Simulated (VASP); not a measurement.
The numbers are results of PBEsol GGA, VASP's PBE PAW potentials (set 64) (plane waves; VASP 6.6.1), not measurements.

The input files of a VASP run:

KPOINTS:
```
K-points
0
gamma
 8 8 8
```

INCAR:
```
SYSTEM=GaAs
PREC=Accurate; ENCUT=500; LREAL=.False.
LASPH=.True.
EDIFF=1E-6; NELM=100; ALGO=Normal
LMAXMIX=4
ISMEAR=0; SIGMA=0.05
GGA=PS
IBRION=2; NSW=40; ISIF=3
EDIFFG=-0.02; PSTRESS=50
LWAVE=.False.; LCHARG=.False.
```

### POSCAR
```
GaAs
1.0
  0.0000000000   2.7734579264   2.7734579264
  2.7734579264   0.0000000000   2.7734579264
  2.7734579264   2.7734579264   0.0000000000
Ga As
1 1
Cartesian
  0.0000000000   0.0000000000   0.0000000000
  1.3867289632   1.3867289632   1.3867289632
```

POTCAR, in this order: Ga_d As (PBE.64 set). Program: vasp_std.

Q: Predict the energy per atom (σ→0, without the pressure–volume term) and the band gap (on the k-mesh).

A: 
The energy per atom (σ→0) is -4524 meV/atom and the band gap (on the k-mesh) is 0.89 eV.

### OSZICAR
```
...
DAV:   6    -0.908704541341E+01    0.17882E+00   -0.28234E-01  1190   0.121E+01    0.187E+00
DAV:   7    -0.904904211791E+01    0.38003E-01   -0.79420E-02  1105   0.276E+00    0.547E-01
DAV:   8    -0.904714475368E+01    0.18974E-02   -0.10481E-02   889   0.147E+00    0.121E-01
DAV:   9    -0.904729206149E+01   -0.14731E-03   -0.82369E-04   910   0.395E-01    0.427E-02
DAV:  10    -0.904731613393E+01   -0.24072E-04   -0.60482E-05  1057   0.935E-02    0.227E-02
DAV:  11    -0.904733449616E+01   -0.18362E-04   -0.22513E-05   854   0.554E-02    0.244E-03
DAV:  12    -0.904733455143E+01   -0.55277E-07   -0.76834E-07   607   0.163E-02
   1 F= -.77157947E+01 E0= -.77157947E+01  d E =-.771579E+01
```

The compound is GaAs in the zinc blende structure. It was relaxed first under an external pressure of 5 GPa. With PSTRESS set, F and E0 in the last line of OSZICAR are the enthalpy, which adds pressure times volume to the energy.
